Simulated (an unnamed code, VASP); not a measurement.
## Bi (bilayer of bismuthene) in two plane-wave programs

Wanted: the spread between two codes on one cell, functional and k mesh. The cell is taken from a series of runs on this material, whose earlier steps may have relaxed or scaled it; both programs get it as it stands.

Method: plane waves, with VASP 6.6.1 beside it; single point at PBE with D3(BJ) and single point at PBE with D3(BJ), spin-orbit coupling, in the unnamed code.

### Step 1. Starting point

The cell holds 4 atoms: 4 Bi. Cell: a = 4.276 Å, b = 4.276 Å, c = 23.613 Å, α = 90.0°, β = 90.0°, γ = 120.0°. As first built, before any earlier steps moved the atoms: upper sheet turned by 180 degrees, shifted by (0.33, 0.67). Vacuum lies along c.

Coordinates:

```xyz
4
Lattice="4.2759 0.0000 0.0000 -2.1379 3.7030 0.0000 0.0000 0.0000 23.6125" Properties=species:S:1:pos:R:3
Bi    0.0000    2.4687    8.6840
Bi    2.1379    1.2343   10.4427
Bi    0.0000    0.0000   13.1674
Bi    2.1379    1.2343   14.9309
```

### Step 2. VASP: single point, PBE with D3(BJ)

A single point gives forces, pressure and levels at one fixed geometry, so differences don't come from the geometry; what else differs is listed under the comparison.

Lines of VASP's logs that name or quote its potential files are left out.

Input file INCAR:

```
SYSTEM = Bi
PREC = Accurate
ENCUT = 520
EDIFF = 1E-06
NELM = 100
ISMEAR = 0
SIGMA = 0.03
LREAL = .FALSE.
ALGO = Normal
GGA = PE
IVDW = 12
NBANDS = 42
LORBIT = 11
LWAVE = .FALSE.
LCHARG = .FALSE.
KPAR = 2
ISIF = 0
LDIPOL = .TRUE.
IDIPOL = 3
DIPOL = 0.5 0.5 0.5
LVHAR = .TRUE.
```

Input file POSCAR:

```
Bi
1.0
    4.2758563424      0.0000000000      0.0000000000
   -2.1379281712      3.7030002154      0.0000000000
    0.0000000000      0.0000000000     23.6125176944
Bi
4
Direct
    0.3333333300      0.6666666700      0.3677730458
    0.6666666700      0.3333333300      0.4422510729
    0.0000000000      0.0000000000      0.5576444734
    0.6666666700      0.3333333300      0.6323314080
```

Input file KPOINTS:

```
Automatic mesh
0
Gamma
9 9 1
0 0 0
```

The projector-augmented-wave data sets are Bi_d_GW (PBE family, release 64).

Launch:

```
$ mpirun -np 2 vasp_std
```

Numbers of over 12 decimals in the logs are rounded to 6 here.

Output:

```text
[banner, memory and clock lines left out]
running    2 mpi-ranks, on    1 nodes
 distrk:  each k-point on    1 cores,    2 groups
 distr:  one band on    1 cores,    1 groups

 POSCAR found type information on POSCAR Bi
 POSCAR found :  1 types and       4 ions
 LDA part: xc-table for (Slater+PW92), standard interpolation
 POSCAR, INCAR and KPOINTS ok, starting setup
 FFT: planning ... GRIDC
 FFT: planning ... GRID_SOFT
 FFT: planning ... GRID
 WAVECAR not read
 entering main loop
       N       E                     dE             d eps       ncg     rms          rms(c)
DAV:   1     0.106787023521E+04    0.10679E+04   -0.40836E+04  1282   0.190E+03
DAV:   2     0.153554835904E+03   -0.91432E+03   -0.89887E+03  1060   0.638E+02
DAV:   3     0.130636775266E+00   -0.15342E+03   -0.15072E+03  1520   0.388E+02
DAV:   4    -0.148570244223E+02   -0.14988E+02   -0.14956E+02  1680   0.156E+02
DAV:   5    -0.152222807644E+02   -0.36526E+00   -0.36514E+00  1584   0.297E+01    0.568E+00
DAV:   6    -0.151725563261E+02    0.49724E-01   -0.11755E-01  1664   0.725E+00    0.337E+00
DAV:   7    -0.151550848821E+02    0.17471E-01   -0.20500E-01  1566   0.838E+00    0.422E-01
DAV:   8    -0.151446846652E+02    0.10400E-01   -0.14396E-01  1680   0.716E+00    0.204E-01
DAV:   9    -0.151444356196E+02    0.24905E-03   -0.16770E-02  1560   0.189E+00    0.151E-01
DAV:  10    -0.151442581822E+02    0.17744E-03   -0.50906E-03  1608   0.964E-01    0.528E-02
DAV:  11    -0.151441421999E+02    0.11598E-03   -0.53600E-04  1632   0.484E-01    0.361E-02
DAV:  12    -0.151440728604E+02    0.69340E-04   -0.33035E-04  1456   0.264E-01    0.177E-02
DAV:  13    -0.151441237017E+02   -0.50841E-04   -0.59485E-05  1512   0.851E-02    0.113E-02
DAV:  14    -0.151442358287E+02   -0.11213E-03   -0.43990E-05   820   0.630E-02    0.553E-03
DAV:  15    -0.151443038417E+02   -0.68013E-04   -0.21256E-05  1476   0.725E-02    0.544E-03
DAV:  16    -0.151443514406E+02   -0.47599E-04   -0.45945E-06   864   0.259E-02    0.184E-03
DAV:  17    -0.151443739750E+02   -0.22534E-04   -0.33550E-06   840   0.193E-02    0.160E-03
DAV:  18    -0.151443848915E+02   -0.10917E-04   -0.15587E-06   844   0.179E-02    0.943E-04
DAV:  19    -0.151443884156E+02   -0.35241E-05   -0.32041E-07   852   0.796E-03    0.699E-04
DAV:  20    -0.151443944228E+02   -0.60072E-05   -0.31602E-07   826   0.781E-03    0.451E-04
DAV:  21    -0.151443960503E+02   -0.16275E-05   -0.38965E-07   786   0.465E-03    0.465E-04
DAV:  22    -0.151444013948E+02   -0.53444E-05   -0.14212E-07   776   0.528E-03    0.202E-04
DAV:  23    -0.151444039322E+02   -0.25374E-05   -0.85412E-08   794   0.333E-03    0.180E-04
DAV:  24    -0.151444044990E+02   -0.56682E-06   -0.25881E-08   732   0.250E-03
   1 F= -.16451814E+02 E0= -.16451814E+02  d E =-.299471E-11
```

From OUTCAR (step 2):

```text
ion  position               nearest neighbor table
   1  0.333  0.667  0.368-   2 3.03   2 3.03   2 3.03
   2  0.667  0.333  0.442-   1 3.03   1 3.03   1 3.03
   3  0.000  0.000  0.558-   4 3.03   4 3.03   4 3.03
   4  0.667  0.333  0.632-   3 3.03   3 3.03   3 3.03

  LATTYP: Found a hexagonal cell.
 ALAT       =     4.2758563424
 C/A-ratio  =     5.5222897599

 Subroutine GETGRP returns: Found  6 space group operations
 (whereof  6 operations were pure point group operations)

The static configuration has the point symmetry C_3v.

 Found     12 irreducible k-points:

   k-points           NKPTS =     12   k-points in BZ     NKDIM =     12   number of bands    NBANDS=     42

   dimension x,y,z NGX =    32 NGY =   32 NGZ =  180
   dimension x,y,z NGXF=    64 NGYF=   64 NGZF=  360

   ENCUT  =  520.0 eV  38.22 Ry    6.18 a.u.   7.95  7.95 43.90*2*pi/ulx,y,z

   NELECT =      68.0000    total number of electrons

 k-points in reciprocal lattice and weights: Automatic mesh
   0.00000000  0.00000000  0.00000000       0.012
   0.11111111 -0.00000000  0.00000000       0.074
   0.22222222 -0.00000000  0.00000000       0.074
   0.33333333  0.00000000  0.00000000       0.074
   0.44444444 -0.00000000  0.00000000       0.074
   0.11111111  0.11111111  0.00000000       0.074
   0.22222222  0.11111111  0.00000000       0.148
   0.33333333  0.11111111  0.00000000       0.148
   0.44444444  0.11111111  0.00000000       0.074
   0.22222222  0.22222222  0.00000000       0.074
   0.33333333  0.22222222  0.00000000       0.148
   0.33333333  0.33333333  0.00000000       0.025

 dipolmoment           0.000000      0.000000     -0.008801 electrons x Angstroem

 average (electrostatic) potential at core
       1 -61.2881       2 -61.3352       3 -61.4338       4 -61.3933

 E-fermi :  -1.1511

 k-point     1 :       0.0000    0.0000    0.0000
  band No.  band energies     occupation
    ...
     30      -1.8426      2.00000
     31      -1.6455      2.00000
     32      -1.6455      2.00000
     33      -1.2824      2.00000
     34      -1.2824      2.00000
     35      -1.0192      0.00000
     36       0.8130      0.00000
     37       0.8130      0.00000
     38       0.8876      0.00000
     39       1.2833      0.00000
    ...

 k-point     2 :       0.1111   -0.0000    0.0000
  band No.  band energies     occupation
    ...
     30      -2.7641      2.00000
     31      -2.4001      2.00000
     32      -1.9480      2.00000
     33      -1.5131      2.00000
     34      -1.3271      2.00000
     35      -0.1055      0.00000
     36       0.1071      0.00000
     37       0.9506      0.00000
     38       0.9657      0.00000
     39       1.5478      0.00000
    ...

 k-point     3 :       0.2222   -0.0000    0.0000
  band No.  band energies     occupation
    ...
     30      -3.6731      2.00000
     31      -2.6299      2.00000
     32      -2.5004      2.00000
     33      -2.0397      2.00000
     34      -1.9875      2.00000
     35      -0.6515      0.00000
     36       0.1141      0.00000
     37       1.0941      0.00000
     38       1.4659      0.00000
     39       2.0185      0.00000
    ...

 Edisp (eV)   -1.30741

  energy-cutoff  :      520.00
  volume of cell :      373.87
      direct lattice vectors                 reciprocal lattice vectors
     4.275856342  0.000000000  0.000000000     0.233871281  0.135025647  0.000000000
    -2.137928171  3.703000215  0.000000000     0.000000000  0.270051294  0.000000000
     0.000000000  0.000000000 23.612517694     0.000000000  0.000000000  0.042350418

 POSITION                                       TOTAL-FORCE (eV/Angst)
 -----------------------------------------------------------------------------------
     -0.00000      2.46867      8.68405        -0.000000      0.000000      0.036465
      2.13793      1.23433     10.44266         0.000000     -0.000000     -0.046278
      0.00000      0.00000     13.16739        -0.000000     -0.000000      0.046389
      2.13793      1.23433     14.93094        -0.000000      0.000000     -0.036576
 -----------------------------------------------------------------------------------
    total drift:                               -0.000033      0.000019      0.000441

  FREE ENERGIE OF THE ION-ELECTRON SYSTEM (eV)
  ---------------------------------------------------
  free  energy   TOTEN  =       -16.4518143706 eV

  energy  without entropy=      -16.4518143705  energy(sigma->0) =      -16.45181437

 vacuum level on the upper side and lower side of the slab         2.579         2.680

 total charge
# of ion       s       p       d       f       tot
--------------------------------------------------
    1        3.528   1.369   9.916   0.010  14.822
    2        3.535   1.359   9.927   0.011  14.832
    3        3.540   1.354   9.924   0.012  14.830
    4        3.529   1.365   9.916   0.010  14.820
--------------------------------------------------
tot         14.130   5.447  39.683   0.043  59.304

[... 3 further parts left out ...]
```

The gap is read on the k-mesh alone, so it is an upper bound where the band edges lie off the mesh.

### Step 3. The unnamed code: single point, PBE with D3(BJ)

The unnamed code runs on its default PAW (the set named soft_2) files.

The same cell, functional, mesh and smearing now go to the unnamed code, which takes its cutoff from its data sets.

Input file input.yaml:

```yaml
crystal:
  lattice:
    - [4.2758563424, 0.0, 0.0]
    - [-2.1379281712, 3.7030002154, 0.0]
    - [0.0, 0.0, 23.6125176944]
  atoms:
    - { symbol: Bi, position: [0.33333333, 0.66666667, 0.3677730458] }
    - { symbol: Bi, position: [0.66666667, 0.33333333, 0.4422510729] }
    - { symbol: Bi, position: [0.0, 0.0, 0.5576444734] }
    - { symbol: Bi, position: [0.66666667, 0.33333333, 0.632331408] }
hamiltonian:
  xc: pbe
  pseudopotentials: { kind: paw }
  dispersion: d3bj
kpoints:
  mp_grid: { grid: [9, 9, 1] }
  band_path:
    path:
      - [0.0, 0.0, 0.0]
      - [0.03846, 0.0, 0.0]
      - [0.07692, 0.0, 0.0]
      - [0.15385, 0.0, 0.0]
      - [0.19231, 0.0, 0.0]
      - [0.26923, 0.0, 0.0]
      - [0.30769, 0.0, 0.0]
      - [0.34615, 0.0, 0.0]
      - [0.42308, 0.0, 0.0]
      - [0.46154, 0.0, 0.0]
      - [0.5, 0.0, 0.0]
      - [0.48718, 0.02564, 0.0]
      - [0.47436, 0.05128, 0.0]
      - [0.44872, 0.10256, 0.0]
      - [0.4359, 0.12821, 0.0]
      - [0.41026, 0.17949, 0.0]
      - [0.39744, 0.20513, 0.0]
      - [0.37179, 0.25641, 0.0]
      - [0.35897, 0.28205, 0.0]
      - [0.34615, 0.30769, 0.0]
      - [0.33333, 0.33333, 0.0]
      - [0.30769, 0.30769, 0.0]
      - [0.25641, 0.25641, 0.0]
      - [0.23077, 0.23077, 0.0]
      - [0.20513, 0.20513, 0.0]
      - [0.15385, 0.15385, 0.0]
      - [0.12821, 0.12821, 0.0]
      - [0.07692, 0.07692, 0.0]
      - [0.05128, 0.05128, 0.0]
      - [0.0, 0.0, 0.0]
    npoints: 1
scf:
  occupations: { method: gaussian, width: 0.03 }
  n_extra_bands: 8
efield:
  axis: 3
  dipole_correction: true
  ramp_width: 0.04
output:
  forces: true
  eigenvalues: true
```

Launch:

```
$ dft run input.yaml --threads 2 --pin off --max-ram 4608MiB --backend cpu --events-out ev --progress --plain --runs-dir out
```

Output:

```text
scf.n_extra_bands = 8 over 30 filled bands (N_el = 60.0): the run solves 38 bands
Engine: dft, aarch64-unknown-linux-gnu
Pseudopotentials: kind: paw
Pseudopotential: Bi, paw, valence charge 15, recommended cutoff 420 eV (normal), Bi.paw
Functional definition: PBE
  parameter kappa = 0.804
  parameter beta = 0.066725
  exchange = pbe_x(kappa = kappa, mu = beta*pi^2/3)
  correlation = pbe_c(beta = beta)
Crystal: 4 atoms, lattice volume = 373.869 Å³
Basis set: ecut = 420 eV, 7309 PW (Γ), exchange–correlation on 60×60×320 points (8 copies of the dense FFT grid, shifted against one another)
Bands: 38, of which v1, the nominal top of the filled ones, is band 30 counted from 1 (29 counted from 0)
Symmetry: 6 space group operations
Space group: P3m1 (ITA 156), of the structure as read, at distance tolerance 7.2e-5 Å
k-points: 12 of 81 (time reversal used)
Non-local potential: Bi, projectors of the file, l = 0: 2, l = 1: 2, l = 2: 2, l = 3: 2
PAW form: soft (Blöchl's): semilocal exchange-correlation on the pseudo side does not see the compensation charge
PAW one-centre angular grid: Bi, 590 points (default); XC on 64 Gauss nodes
Initial density: superposition of atomic densities (neutral atoms: chi_scale 0, normalization atom), corrected by the library's trained network
Initial wavefunctions: pseudopotential atomic-orbital guess
Functional: x = pbe(κ = 0.804, μ = 0.219515), c = pbe(β = 0.066725)
SCF iter   1: F=—  HF=-49587.137020 eV  |F-HF|=—  |Δ(HF+E_count)|=         —  Δρ=9.55e-4  dr2=3.61e-2  ethr=1.77e-3  p=-0.013 e·Å  D=-6.42e-3 V/Å  ΔV_dip=0.15 eV  dr2_dipole=1.60e-2  V_vac-E_F(+/−)=4.00/3.85 eV  ⟨swp⟩=9.0  Hψ=2227  notcnv=0  defer=2
efield: sawtooth ramp at fractional position 0.9801 (placed from the atoms, in the widest stretch of the axis that holds none; the zero of the levels goes with the place), width 0.0400; the density the first Hamiltonian is built on has a dipole p = -0.013 e·Å; the dipole correction subtracts the counter field D = -6.42e-3 V/Å, which shifts the + side's vacuum level by +0.15 eV against the − side's; the planar-averaged density in the ramp window peaks in size at 1.7e-5 e/Å³
preconditioner: auto → Resta (q_TF=auto, 2.011 Å⁻¹)  ε∞=2.0  [insulator: Δε(μ)=0.288 eV  Ē_g=8.400 eV  σ=0.030 eV  W_gap=1.00  n_scr=68 (ndim 8)  ℏωp=8.6 eV  f_vac=0.577  D(μ)=0.00/eV (n_scr^D=0)  ε∞_Penn≈2.0  vacuum switching on, ρ_ref=5.1e-3 e/Å³]
SCF iter   2: F=—  HF=-49587.169329 eV  |F-HF|=—  |Δ(HF+E_count)|=   3.23e-2  Δρ=2.25e-3  dr2=4.21e-1  ethr=6.02e-5  p=0.052 e·Å  D=2.52e-2 V/Å  ΔV_dip=-0.60 eV  dr2_dipole=2.08e-1  V_vac-E_F(+/−)=3.48/4.08 eV  ⟨swp⟩=3.3  Hψ=990  notcnv=0  defer=27
SCF iter   3: F=—  HF=-49587.136738 eV  |F-HF|=—  |Δ(HF+E_count)|=   3.26e-2  Δρ=4.68e-4  dr2=6.19e-3  ethr=6.02e-5  p=-0.001 e·Å  D=-3.74e-4 V/Å  ΔV_dip=0.01 eV  dr2_dipole=2.31e-3  V_vac-E_F(+/−)=3.83/3.82 eV  ⟨swp⟩=3.7  Hψ=608  notcnv=0  defer=27
SCF iter   4: F=—  HF=-49587.136974 eV  |F-HF|=—  |Δ(HF+E_count)|=   2.36e-4  Δρ=3.11e-4  dr2=2.61e-3  ethr=1.03e-5  p=0.007 e·Å  D=3.24e-3 V/Å  ΔV_dip=-0.08 eV  dr2_dipole=3.82e-5  V_vac-E_F(+/−)=3.79/3.87 eV  ⟨swp⟩=2.0  Hψ=540  notcnv=0  defer=28
SCF iter   5: F=—  HF=-49587.137027 eV  |F-HF|=—  |Δ(HF+E_count)|=   5.29e-5  Δρ=1.14e-4  dr2=5.52e-5  ethr=4.34e-6  p=0.008 e·Å  D=3.80e-3 V/Å  ΔV_dip=-0.09 eV  dr2_dipole=6.30e-8  V_vac-E_F(+/−)=3.75/3.83 eV  ⟨swp⟩=1.8  Hψ=472  notcnv=0  defer=30
SCF iter   6: F=—  HF=-49587.136842 eV  |F-HF|=—  |Δ(HF+E_count)|=   1.85e-4  Δρ=3.93e-5  dr2=6.44e-6  ethr=9.21e-8  p=0.009 e·Å  D=4.21e-3 V/Å  ΔV_dip=-0.10 eV  dr2_dipole=2.40e-7  V_vac-E_F(+/−)=3.73/3.83 eV  ⟨swp⟩=2.0  Hψ=563  notcnv=0  defer=30
SCF iter   7: F=—  HF=-49587.136848 eV  |F-HF|=—  |Δ(HF+E_count)|=   6.25e-6  Δρ=8.01e-6  dr2=3.97e-7  ethr=1.07e-8  p=0.009 e·Å  D=4.26e-3 V/Å  ΔV_dip=-0.10 eV  dr2_dipole=1.41e-8  V_vac-E_F(+/−)=3.73/3.83 eV  ⟨swp⟩=2.0  Hψ=534  notcnv=0  defer=30
SCF iter   8: F=-49587.136849 eV  HF=-49587.136849 eV  |F-HF|=7.87e-8  |Δ(HF+E_count)|=   7.38e-7  Δρ=2.42e-6  dr2=2.53e-8  ethr=1.67e-10  p=0.009 e·Å  D=4.28e-3 V/Å  ΔV_dip=-0.10 eV  dr2_dipole=8.94e-10  V_vac-E_F(+/−)=3.73/3.83 eV  ⟨swp⟩=15.2  Hψ=2579  notcnv=0
SCF 1 converged in 8 iterations: F = -49587.136849 eV  dr2 = 2.53e-8
  greatest PAW one-centre occupation: 0.987 electrons in one spin orbital (limit 2), on the Bi atom at site 1 (counted from 0), in its partial waves of l = 2
NSCF: frozen V_eff on 30 k-points
efield: sawtooth ramp at fractional position 0.9801 (kept from the solve that this one continues, or follows in the run), width 0.0400; the density the first Hamiltonian is built on has a dipole p = 0.009 e·Å; the dipole correction subtracts the counter field D = 4.28e-3 V/Å, which shifts the + side's vacuum level by -0.10 eV against the − side's; the planar-averaged density in the ramp window peaks in size at 4.9e-6 e/Å³
SCF converged after 8 iterations
Free energy (F): -49587.136849 eV
Harris-Foulkes:  -49587.136849 eV  (|F-HF|=7.87e-8)
Internal energy: -49587.136849 eV  (E = F + TS)
E sigma→0 (E₀):  -49587.136849 eV
Fermi energy:    1.388772 eV
Dipole field:    D = 0.004306 V/Å  (p = 0.008897 e·Å, saw-weighted, corrected)
Work function:   Φ+ = 3.7282 eV   Φ− = 3.8298 eV
Levels:          The Fermi level and band energies are counted from a zero that moves with the ramp; work functions are not
--- Per-component energies (eV) ---
  E_band       = -941.345252
  E_kinetic    = 1210.266820
  E_local      = -39536.566877  (includes V_loc(G=0)·N_el)
  E_nonlocal   = 2237.116131
  E_hartree    = 18433.735169
  E_xc         = -603.809557
  E_vxc        = -575.239118  (∫ρ·V_xc dr)
  E_paw        = -42652.999959  (= ΣΔE_a)
  E_vpaw       = -1144.387106  (= ΣTr[D̂ρ^β])
  E_aug_tail   = -0.001744  (compensation charges beyond the density's cutoff)
  E_efield     = 0.000019  (sawtooth field / dipole correction)
  E_vefield    = 0.000357  (∫n·V_field dr)
  E_ewald      = 11326.430778
  E_disp       = -1.307629  (pairwise vdW)
  E_smearing   = -0.000000  (= −TS)
  E_closure    = 0.000000  (closes the sum)
  Σ components = -49587.136849   (vs F -49587.136849, Δ=0.00e0)
--- Forces (eV/Å), atoms counted from 1 ---
  atom   1  Bi    -0.00000000     0.00000000     0.03884036
  atom   2  Bi     0.00000000    -0.00000000    -0.04770047
  atom   3  Bi    -0.00000000     0.00000000     0.04747511
  atom   4  Bi     0.00000000    -0.00000000    -0.03860208
  max |Σ_I F_I| component: 1.29e-5 eV/Å
--- Band table (eV; the first three rows and the last of 12) ---
  k-point 0: bands = [... 26 lower, 0.8904, 0.8904, 1.2534, 1.2534, 1.5234, 3.3497, 3.3497, 3.4278, ... 4 higher]
  k-point 1: bands = [... 26 lower, 0.1368, 0.5877, 1.0225, 1.2118, 2.4343, 2.6465, 3.4898, 3.5027, ... 4 higher]
  k-point 2: bands = [... 26 lower, -0.0929, 0.0353, 0.4994, 0.5481, 1.8876, 2.6527, 3.6313, 4.0048, ... 4 higher]
  k-point 11: bands = [... 26 lower, -1.8730, -1.0393, -1.0391, -0.3905, 2.0040, 2.2286, 3.4274, 4.4503, ... 4 higher]
```

Elapsed: 30 s, on 2 threads of Arm Neoverse N1, shared host; peak memory 0.58 GiB.

### Step 4. Side by side

Known differences besides the PAW data sets themselves: the data sets hold 60 valence electrons in the unnamed code (default PAW (the set named soft_2) files) and 68 in VASP; the cutoff is 420 eV in the unnamed code and 520 eV in VASP; VASP leaves aspherical gradient terms in its spheres out (LASPH is not set), the unnamed code keeps them. Total energies have different zeros and are not compared.

Both answers:

```tsv
quantity	unnamed code	VASP	difference
gap on the k mesh (eV)	0.270	0.263	+0.007
```

Forces (eV/Å; atoms numbered as in POSCAR):

```tsv
atom	unnamed code x, y, z	VASP x, y, z
Bi1	0.000, 0.000, 0.039	0.000, 0.000, 0.036
Bi2	0.000, 0.000, -0.048	0.000, 0.000, -0.046
Bi3	0.000, 0.000, 0.047	0.000, 0.000, 0.046
Bi4	0.000, 0.000, -0.039	0.000, 0.000, -0.037
```

The forces differ by 1.0 meV/Å r.m.s., which is 4.3 % of the r.m.s. force of 0.02 eV/Å (both taken over all components).

### Step 5. What moves the difference

How far does this hang on the set-up? Further runs change one program's set-up at a time, as the table lists.

```tsv
run	difference in gap on the k mesh (eV)
as above	0.0069
VASP with the data sets Bi_d	0.014
```

[end of part 1 of 2]

[Lines on the potential files, build, host, timing and source positions are cut from VASP's logs without a mark.]

[Logs are printed without paths, hosts, clocks, repeated set-up lines and the standing remarks that a program may print on its own settings, such as how far it seeks lower states.]

[Hosts, paths, dates, database ids (printed as entryN), source tags and the programs' standing remarks are cut or masked in the printed files.]
